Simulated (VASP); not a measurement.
# La3In: structure and properties in VASP, part 2 of 5

How well does r2SCAN reproduce what experiment finds for La3In? The cell is relaxed first, and properties follow on it. The start is a cell from a database of measured crystal structures.

VASP 6.6.1; r2SCAN; plane waves and PAW (La, In_d).

Still holding for the runs below: The k-mesh is coarse for a metal.

So far. Step 2 (Relaxing cell and atoms (r2SCAN)): It ends with forces that vanish by symmetry and a pressure of 0.04 GPa. The volume lies -0.6 % from that of the database's start, which holds the thermal and zero-point expansion of its experiment.

## 3. Single point with fields (r2SCAN)

A single point on the relaxed cell gives a clean self-consistent state, with density, ELF and potential written out.

The input, INCAR:

```
SYSTEM = La3In
PREC = Accurate
ENCUT = 400
EDIFF = 1E-06
NELM = 100
ISMEAR = 1
SIGMA = 0.2
LREAL = .FALSE.
ALGO = Normal
METAGGA = R2SCAN
LASPH = .TRUE.
NBANDS = 29
LORBIT = 11
LWAVE = .FALSE.
LCHARG = .TRUE.
ISIF = 2
LELF = .TRUE.
LVHAR = .TRUE.
```

The input, POSCAR:

```
La3In
1.0
    5.0743686854      0.0000000000      0.0000000000
    0.0000000000      5.0743686854      0.0000000000
    0.0000000000      0.0000000000      5.0743686854
La In
3 1
Direct
    0.0000000000      0.5000000000      0.5000000000
    0.5000000000      0.0000000000      0.5000000000
    0.5000000000      0.5000000000      0.0000000000
    0.0000000000      0.0000000000      0.0000000000
```

The input, KPOINTS:

```
Automatic mesh
0
Gamma
5 5 5
0 0 0
```

Potentials, in the order of the species: La and In_d (PBE family, release 64).

Run with:

```sh
mpirun -np 4 vasp_std
```

The program printed:

```text
[banner, memory and clock lines left out]
running    4 mpi-ranks, on    1 nodes
 distrk:  each k-point on    4 cores,    1 groups
 distr:  one band on    1 cores,    4 groups

 POSCAR found type information on POSCAR LaIn
 POSCAR found :  2 types and       4 ions
 [... a notice as in an earlier step ...]

 LDA part: xc-table for (None), standard interpolation
|                                                                             |
|           W    W    AA    RRRRR   N    N  II  N    N   GGGG   !!!           |
|           W    W   A  A   R    R  NN   N  II  NN   N  G    G  !!!           |
|           W    W  A    A  R    R  N N  N  II  N N  N  G       !!!           |
|           W WW W  AAAAAA  RRRRR   N  N N  II  N  N N  G  GGG   !            |
|           WW  WW  A    A  R   R   N   NN  II  N   NN  G    G                |
|           W    W  A    A  R    R  N    N  II  N    N   GGGG   !!!           |
|                                                                             |
|     The number of bands has been changed from the values supplied in        |
|     The orbitals not found in the WAVECAR file will be initialized with     |
|     random numbers, which is usually adequate. For correlated               |
|     calculations, however, you should redo the groundstate calculation.     |
|     I found NBANDS = 29. Now, NBANDS = 32.                                  |
|                                                                             |

 POSCAR, INCAR and KPOINTS ok, starting setup
 FFT: planning ... GRIDC
 FFT: planning ... GRID_SOFT
 FFT: planning ... GRID
 WAVECAR not read
 entering main loop
       N       E                     dE             d eps       ncg     rms          rms(c)
DAV:   1     0.454063168897E+03    0.45406E+03   -0.14302E+04   640   0.172E+03
DAV:   2    -0.255603226044E+02   -0.47962E+03   -0.46715E+03   992   0.415E+02
DAV:   3    -0.114441001805E+03   -0.88881E+02   -0.87645E+02   928   0.244E+02
DAV:   4    -0.124421356177E+03   -0.99804E+01   -0.94918E+01  1248   0.771E+01
DAV:   5    -0.125932196386E+03   -0.15108E+01   -0.14942E+01  1256   0.282E+01    0.762E+00
DAV:   6    -0.113288598399E+03    0.12644E+02   -0.57964E+00  1064   0.223E+01    0.348E+00
DAV:   7    -0.113337998691E+03   -0.49400E-01   -0.57606E-01  1248   0.629E+00    0.190E+00
DAV:   8    -0.113356744140E+03   -0.18745E-01   -0.99609E-02  1200   0.244E+00    0.330E-01
DAV:   9    -0.113358597228E+03   -0.18531E-02   -0.17582E-02  1184   0.116E+00    0.161E-01
DAV:  10    -0.113359206330E+03   -0.60910E-03   -0.29720E-03  1272   0.458E-01    0.641E-02
DAV:  11    -0.113359257687E+03   -0.51357E-04   -0.38002E-04  1208   0.173E-01    0.271E-02
DAV:  12    -0.113359269698E+03   -0.12011E-04   -0.87469E-05  1280   0.754E-02    0.106E-02
DAV:  13    -0.113359268145E+03    0.15532E-05   -0.12328E-05  1088   0.307E-02    0.432E-03
DAV:  14    -0.113359267276E+03    0.86916E-06   -0.21803E-06   760   0.159E-02
   1 F= -.11335927E+03 E0= -.11335782E+03  d E =-.435481E-02
```

Wall time 17 s (4 MPI ranks of Intel Xeon 6975P-C (Granite Rapids), shared host); peak memory 0.61 GiB; 65 s of CPU time.

OUTCAR, selected parts (step 3):

```text
  LATTYP: Found a simple cubic cell.
 ALAT       =     5.0743686854

The static configuration has the point symmetry O_h .

 Found     10 irreducible k-points:

   k-points           NKPTS =     10   k-points in BZ     NKDIM =     10   number of bands    NBANDS=     32

   ENCUT  =  400.0 eV  29.40 Ry    5.42 a.u.   8.28  8.28  8.28*2*pi/ulx,y,z

   NELECT =      46.0000    total number of electrons

 E-fermi :   8.3027

 k-point     1 :       0.0000    0.0000    0.0000
  band No.  band energies     occupation
    ...
     20       7.3855      2.00000
     21       7.3855      2.00000
     22       7.3855      2.00000
     23       7.4319      2.00000
     24       7.4319      2.00000
     25       9.0933     -0.00000
     26       9.0933     -0.00000
     27       9.0933     -0.00000
     28       9.9733     -0.00000
     29      10.4004     -0.00000
    ...

 k-point     2 :       0.2000    0.0000    0.0000
  band No.  band energies     occupation
    ...
     20       6.9435      2.00000
     21       7.4546      2.00000
     22       7.4546      2.00000
     23       7.4849      2.00000
     24       7.8172      2.00318
     25       9.0330     -0.00000
     26       9.0330     -0.00000
     27       9.0548     -0.00000
     28       9.8066     -0.00000
     29      10.2408     -0.00000
    ...

  Total        0.0311071      0.0311071      0.0311071     -0.0000000     -0.0000000      0.0000000
  in kB        0.3814377      0.3814377      0.3814377     -0.0000000     -0.0000000      0.0000000
  external PRESSURE =       0.3814377 kB  Pullay stress =       0.0000000 kB

  energy-cutoff  :      400.00
  volume of cell :      130.66
      direct lattice vectors                 reciprocal lattice vectors
     5.074368685  0.000000000  0.000000000     0.197068850  0.000000000  0.000000000
     0.000000000  5.074368685  0.000000000     0.000000000  0.197068850  0.000000000
     0.000000000  0.000000000  5.074368685     0.000000000  0.000000000  0.197068850

 POSITION                                       TOTAL-FORCE (eV/Angst)
 -----------------------------------------------------------------------------------
      0.00000      2.53718      2.53718         0.000000      0.000000      0.000000
      2.53718      0.00000      2.53718         0.000000      0.000000      0.000000
      2.53718      2.53718      0.00000         0.000000      0.000000      0.000000
      0.00000      0.00000      0.00000         0.000000      0.000000      0.000000
 -----------------------------------------------------------------------------------
    total drift:                               -0.000000      0.000000      0.000000

  FREE ENERGIE OF THE ION-ELECTRON SYSTEM (eV)
  ---------------------------------------------------
  free  energy   TOTEN  =      -113.3592672760 eV

  energy  without entropy=     -113.3549124676  energy(sigma->0) =     -113.35781567

[... 4 parts as in an earlier step ...]

[... 6 further parts left out ...]
```

Numbers from this step:

```yaml
scf_cycles: 14
bands: 32
free_energy_toten: -113.3593 eV
energy_at_zero_smearing: -113.3578 eV
pressure: 0.03814 GPa
```

Valence electrons inside each PAW sphere by angular momentum. Sphere charges, by row:

```csv
atom,s (e),p (e),d (e),f (e),tot (e)
La1,2.024,5.592,0.897,0.084,8.597
La2,2.024,5.592,0.897,0.084,8.597
La3,2.024,5.592,0.897,0.084,8.597
In4,0.884,0.808,9.805,0,11.5
```

Electrostatic potential energy in the ac plane at fractional y = 0.000, with atoms of La and In within 0.2 Å of it. With pseudopotentials it is smooth inside the atoms' cores, unlike the true potential.

Ten even steps from '_' (-102 eV) to '@' (3 eV), each cell a mean:
```
..--**@@@@@@@@@@@@@@@@%%++..
==**%%@@@@@@@@@@@@@@@@@@##++
%%@@@@@@@@@@@@@@@@@@@@@@@@@@
@@@@@@@@@@%%%%%%%%@@@@@@@@@@
@@@@@@@@%%##==--++%%@@@@@@@@
@@@@@@@@##==____..**%%@@@@@@
@@@@@@@@##--______++%%@@@@@@
@@@@@@@@%%++....--##%%@@@@@@
@@@@@@@@@@%%****##%%@@@@@@@@
@@@@@@@@@@@@@@%%@@@@@@@@@@@@
##%%@@@@@@@@@@@@@@@@@@@@%%##
::==##@@@@@@@@@@@@@@@@@@**--
__::**@@@@@@@@@@@@@@@@%%==..
```
Columns run along a (5.1 Å; values clipped at the 3rd and 97th percentile), rows up along c (5.1 Å). Atoms in or near the plane, at fractional coordinates: La at (0.50, 0.50), In at (0.00, 0.00).

ELF in the ac plane at fractional y = 0.000, with atoms of La and In within 0.2 Å of it. It is the smooth field of the valence electrons, not physical close to the nuclei.

Ten even steps from '_' (0.02) to '@' (0.85), each cell a mean:
```
__..----++++====++++==--::__
::----====--....::====----::
----====::..........--==----
++++==::..==####**--..--++++
**++::..++@@@@@@@@##::..--++
++--..::##@@%%**@@@@++..::==
++--..::%%@@**--%%@@++....==
++==....**@@@@@@@@@@==..::++
**++--..--##@@@@%%++::::==++
--====--..::----::..::====--
------==--....__..::====----
__::----++==----==++==----..
____----++**++++++**==--..__
```
Columns run along a (5.1 Å), rows up along c (5.1 Å). Atoms in or near the plane, at fractional coordinates: La at (0.50, 0.50), In at (0.00, 0.00).

Valence density in the ac plane at fractional y = 0.000, with atoms of La and In within 0.2 Å of it. It is the smooth field of the valence electrons, not physical close to the nuclei.

Ten steps, logarithmic in the rise over the least value, from '_' (0 e/Å³) to '@' (11 e/Å³), each cell a mean:
```
@@%%++::..__________..--**%%
**++--....__________..::==**
--::....................::::
..........::--==--::........
______..--==++++++==::______
______..==++++==++++--..____
______::==++==__++++--..____
______..--++++++++==::..____
....__..::--++++==--..____..
::..........::::::........::
==--::....__________....--==
%%##==::..__________..::++##
@@%%++::..__________..--##@@
```
Columns run along a (5.1 Å), rows up along c (5.1 Å). Atoms in or near the plane, at fractional coordinates: La at (0.50, 0.50), In at (0.00, 0.00).

In this run the pressure is 0.04 GPa, small enough to go on.

## 4. Bands along the symmetry lines (r2SCAN)

Levels along the symmetry lines show where the bands peak and cross; KPOINTS_OPT computes them in the converged potential.

The input, INCAR:

```
SYSTEM = La3In
PREC = Accurate
ENCUT = 400
EDIFF = 1E-06
NELM = 100
ISMEAR = 1
SIGMA = 0.2
LREAL = .FALSE.
ALGO = Normal
METAGGA = R2SCAN
LASPH = .TRUE.
NBANDS = 37
LORBIT = 11
LWAVE = .FALSE.
LCHARG = .FALSE.
KPAR = 4
```

POSCAR is that of step 3.

KPOINTS is that of step 3.

The input, KPOINTS_OPT:

```
Line mode
16
Line-mode
Reciprocal
  0.00000000   0.00000000   0.00000000 GAMMA
  0.00000000   0.50000000   0.00000000 X

  0.00000000   0.50000000   0.00000000 X
  0.50000000   0.50000000   0.00000000 M

  0.50000000   0.50000000   0.00000000 M
  0.00000000   0.00000000   0.00000000 GAMMA

  0.00000000   0.00000000   0.00000000 GAMMA
  0.50000000   0.50000000   0.50000000 R

  0.50000000   0.50000000   0.50000000 R
  0.00000000   0.50000000   0.00000000 X

  0.50000000   0.50000000   0.00000000 M
  0.50000000   0.50000000   0.50000000 R
```

Run with:

```sh
mpirun -np 4 vasp_std
```

The program printed:

```text
[banner, memory and clock lines left out]
running    4 mpi-ranks, on    1 nodes
 distrk:  each k-point on    1 cores,    4 groups
 distr:  one band on    1 cores,    1 groups

 POSCAR found type information on POSCAR LaIn
 POSCAR found :  2 types and       4 ions
 [... a notice as in an earlier step ...]

 LDA part: xc-table for (None), standard interpolation
 POSCAR, INCAR and KPOINTS ok, starting setup
 FFT: planning ... GRIDC
 FFT: planning ... GRID_SOFT
 FFT: planning ... GRID
 WAVECAR not read
 entering main loop
       N       E                     dE             d eps       ncg     rms          rms(c)
DAV:   1     0.456628223661E+03    0.45663E+03   -0.13817E+04   740   0.147E+03
DAV:   2    -0.229794923606E+02   -0.47961E+03   -0.45896E+03  1052   0.362E+02
DAV:   3    -0.114443601851E+03   -0.91464E+02   -0.88718E+02  1036   0.197E+02
DAV:   4    -0.124580589606E+03   -0.10137E+02   -0.95953E+01  1365   0.580E+01
DAV:   5    -0.125963711245E+03   -0.13831E+01   -0.13713E+01  1480   0.231E+01    0.765E+00
DAV:   6    -0.113287517259E+03    0.12676E+02   -0.55521E+00  1248   0.184E+01    0.349E+00
DAV:   7    -0.113337879194E+03   -0.50362E-01   -0.56939E-01  1472   0.586E+00    0.187E+00
DAV:   8    -0.113356614003E+03   -0.18735E-01   -0.97864E-02  1392   0.211E+00    0.335E-01
DAV:   9    -0.113358501429E+03   -0.18874E-02   -0.18922E-02  1376   0.112E+00    0.158E-01
DAV:  10    -0.113359185903E+03   -0.68447E-03   -0.35009E-03  1472   0.438E-01    0.671E-02
DAV:  11    -0.113359252166E+03   -0.66264E-04   -0.51657E-04  1440   0.178E-01    0.254E-02
DAV:  12    -0.113359268407E+03   -0.16241E-04   -0.11817E-04  1464   0.758E-02    0.138E-02
DAV:  13    -0.113359268314E+03    0.93282E-07   -0.22123E-05  1408   0.331E-02    0.496E-03
DAV:  14    -0.113359267301E+03    0.10129E-05   -0.41448E-06   992   0.172E-02    0.194E-03
DAV:  15    -0.113359266696E+03    0.60527E-06   -0.10908E-06   856   0.101E-02
   1 F= -.11335927E+03 E0= -.11335782E+03  d E =-.435393E-02
 Start KPOINTS_OPT (optional k-point list driver)
k-point batch [1-10\96]
       N       E                     dE             ncg
DAV:   1     0.305804309135E+04    0.11788E+04      740
DAV:   2    -0.193272148425E+04   -0.49908E+04     1052
DAV:   3    -0.289206686234E+04   -0.95935E+03     1100
DAV:   4    -0.297912561338E+04   -0.87059E+02     1332
DAV:   5    -0.298957675329E+04   -0.10451E+02     1448
DAV:   6    -0.299137547776E+04   -0.17987E+01     1448
DAV:   7    -0.299176048023E+04   -0.38500E+00     1456
DAV:   8    -0.299184946699E+04   -0.88987E-01     1456
DAV:   9    -0.299187192630E+04   -0.22459E-01     1456
DAV:  10    -0.299187745699E+04   -0.55307E-02     1456
DAV:  11    -0.299187880531E+04   -0.13483E-02     1432
DAV:  12    -0.299187910608E+04   -0.30077E-03     1136
DAV:  13    -0.299187917299E+04   -0.66912E-04     1000
DAV:  14    -0.299187918718E+04   -0.14185E-04     1000
DAV:  15    -0.299187919016E+04   -0.29860E-05      992
DAV:  16    -0.299187919059E+04   -0.42268E-06      808
[...]
k-point batch [91-96\96]
       N       E                     dE             ncg
DAV:   1     0.630868551817E+04   -0.55739E+04      476
DAV:   2     0.347492230223E+04   -0.28338E+04      628
DAV:   3     0.291818033239E+04   -0.55674E+03      604
DAV:   4     0.285101511829E+04   -0.67165E+02      857
DAV:   5     0.284400511298E+04   -0.70100E+01      880
DAV:   6     0.284284409073E+04   -0.11610E+01      872
DAV:   7     0.284263039123E+04   -0.21370E+00      880
DAV:   8     0.284258473712E+04   -0.45654E-01      880
DAV:   9     0.284257498415E+04   -0.97530E-02      880
DAV:  10     0.284257291459E+04   -0.20696E-02      880
DAV:  11     0.284257247071E+04   -0.44387E-03      880
DAV:  12     0.284257238019E+04   -0.90527E-04      736
DAV:  13     0.284257236132E+04   -0.18862E-04      600
DAV:  14     0.284257235761E+04   -0.37143E-05      600
DAV:  15     0.284257235688E+04   -0.73066E-06      560
```

Run time: 2.6 min. Hardware: 4 MPI ranks; peak memory 1 GiB; 10 min of CPU time.

Parts of OUTCAR (step 4):

```text
The static configuration has the point symmetry O_h .

 Found     10 irreducible k-points:

   k-points           NKPTS =     10   k-points in BZ     NKDIM =     10   number of bands    NBANDS=     37

   NELECT =      46.0000    total number of electrons

 E-fermi :   8.3027

 k-point     1 :       0.0000    0.0000    0.0000
  band No.  band energies     occupation
    ...
     20       7.3856      2.00000
     21       7.3856      2.00000
     22       7.3856      2.00000
     23       7.4319      2.00000
     24       7.4319      2.00000
     25       9.0932     -0.00000
     26       9.0932     -0.00000
     27       9.0932     -0.00000
     28       9.9734     -0.00000
     29      10.4004     -0.00000
    ...

 k-point     2 :       0.2000    0.0000    0.0000
  band No.  band energies     occupation
    ...
     20       6.9435      2.00000
     21       7.4546      2.00000
     22       7.4546      2.00000
     23       7.4850      2.00000
     24       7.8172      2.00318
     25       9.0330     -0.00000
     26       9.0330     -0.00000
     27       9.0548     -0.00000
     28       9.8067     -0.00000
     29      10.2407     -0.00000
    ...

  Total        0.0327117      0.0327117      0.0327117      0.0000000      0.0000000      0.0000000
  in kB        0.4011133      0.4011133      0.4011133      0.0000000      0.0000000      0.0000000
  external PRESSURE =       0.4011133 kB  Pullay stress =       0.0000000 kB

  FREE ENERGIE OF THE ION-ELECTRON SYSTEM (eV)
  ---------------------------------------------------
  free  energy   TOTEN  =      -113.3592666960 eV

  energy  without entropy=     -113.3549127640  energy(sigma->0) =     -113.35781539

[... 9 parts as in an earlier step ...]

[... 5 further parts left out ...]
```

Spin-orbit coupling is off here; with elements this heavy it splits and shifts levels by tenths of an eV or more.

This step gave:

* SCF cycles: 15
* bands: 37
* pressure: 0.04011 GPa

Electronic bands along the path, in eV, zero at the Fermi level; # counts the bands kept:

```csv
point,#3,#4,#5,#6,#7,#8,#9,#10
Γ,-0.92,-0.92,-0.92,-0.87,-0.87,0.79,0.79,0.79
0.53 of the way,-1.71,-0.84,-0.84,-0.75,-0.21,0.79,0.79,0.86
X,-1.42,-0.89,-0.89,-0.58,0.65,1.11,1.26,1.31
0.53 of the way,-1.33,-1.26,-0.89,-0.07,0.30,0.64,1.12,1.23
M,-1.50,-1.50,0.00,0.00,0.14,0.64,1.14,1.14
0.53 of the way,-1.45,-1.20,-1.10,-0.36,-0.17,0.23,1.07,1.23
Γ,-0.92,-0.92,-0.92,-0.87,-0.87,0.79,0.79,0.79
0.53 of the way,-1.23,-0.80,-0.80,0.01,0.01,0.70,1.02,1.02
R,-1.12,-1.12,0.12,0.12,0.12,1.40,1.54,1.54
0.47 of the way,-1.60,-0.74,-0.31,0.01,0.09,0.73,0.79,1.06
X,-1.42,-0.89,-0.89,-0.58,0.65,1.11,1.26,1.31
jump to M,-1.50,-1.50,0.00,0.00,0.14,0.64,1.14,1.14
0.47 of the way,-1.27,-0.83,-0.58,-0.09,-0.09,0.96,1.19,1.19
R,-1.12,-1.12,0.12,0.12,0.12,1.40,1.54,1.54
```

Of the projections kept (La, In), the largest for each band there; the rest of the weight can lie on other orbitals:

```csv
point,#3,#4,#5,#6,#7,#8,#9,#10
Γ,La 0.98,La 0.98,La 0.98,La 0.94,La 0.94,La 0.60,La 0.60,La 0.60
X,La 1.00,La 0.67,La 0.67,La 1.00,La 0.96,La 0.97,La 1.00,La 0.99
M,La 0.56,La 0.56,La 0.98,La 0.98,La 1.00,La 1.00,La 0.99,La 0.99
Γ,La 0.98,La 0.98,La 0.98,La 0.94,La 0.94,La 0.60,La 0.60,La 0.60
R,La 0.98,La 0.98,In 0.56,In 0.56,In 0.56,La 1.00,La 1.00,La 1.00
X,La 1.00,La 0.67,La 0.67,La 1.00,La 0.96,La 0.97,La 1.00,La 0.99
```

There is no gap at this level.

(Continued in part 3 of 5.)

[Lines on the potential files, build, host, timing and source positions are cut from VASP's logs without a mark.]

[Logs are printed without paths, hosts, clocks, repeated set-up lines and the standing remarks that a program may print on its own settings, such as how far it seeks lower states.]

[Hosts, paths, dates, database ids (printed as entryN), source tags and the programs' standing remarks are cut or masked in the printed files.]

[A measured line is paired with the nearest computed mode of its activity, which favours agreement.]

[In band tables of VASP the shares of atoms and orbitals are scaled to a sum of 1 inside the atoms' spheres.]
